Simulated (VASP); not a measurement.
A convergence study with VASP on GaN (zinc blende): one setting is varied, all else stays as given below, so the limit is that of these other settings.

```yaml
crystal:
  lattice:
    - [0.00000, 2.26000, 2.26000]
    - [2.26000, 0.00000, 2.26000]
    - [2.26000, 2.26000, 0.00000]
  atoms:
    - { symbol: Ga, position: [0.00000, 0.00000, 0.00000] }
    - { symbol: N, position: [0.25000, 0.25000, 0.25000] }
```

These are LDA (Ceperley-Alder, Perdew-Zunger), VASP's LDA PAW potentials (set 64) (plane waves; VASP) values and carry that method's errors. The tightest run used: 700 eV cut-off, 19×19×19 Γ-centred mesh, tetrahedra with Blöchl corrections, potentials Ga_d N.

Gaps are read on the run's mesh. All meshes are Γ-centred and so hold both band edges, which lie at Γ; the gap shifts with the mesh through the self-consistent density.

```csv
setting,E (eV/atom),pressure (GPa),gap on the mesh (eV),irreducible k-points
3×3×3 mesh,-6.8122,-6.88,1.607,4
4×4×4 mesh,-6.9309,-7.25,1.667,8
5×5×5 mesh,-6.9555,-7.22,1.684,10
6×6×6 mesh,-6.9614,-7.19,1.690,16
```

Task: These are the cheaper rows. Estimate the results at 19×19×19 mesh, and how far the last row shown lies from them.

Result: 
```csv
quantity,tightest run,last row shown is off by
E (eV/atom),-6.9637,0.0024
pressure (GPa),-7.14,-0.05
gap on the mesh (eV),1.692,-0.003
```

The compound is GaN in the zinc blende structure, a metastable form; wurtzite is the usual one. The cell was not relaxed at this level.
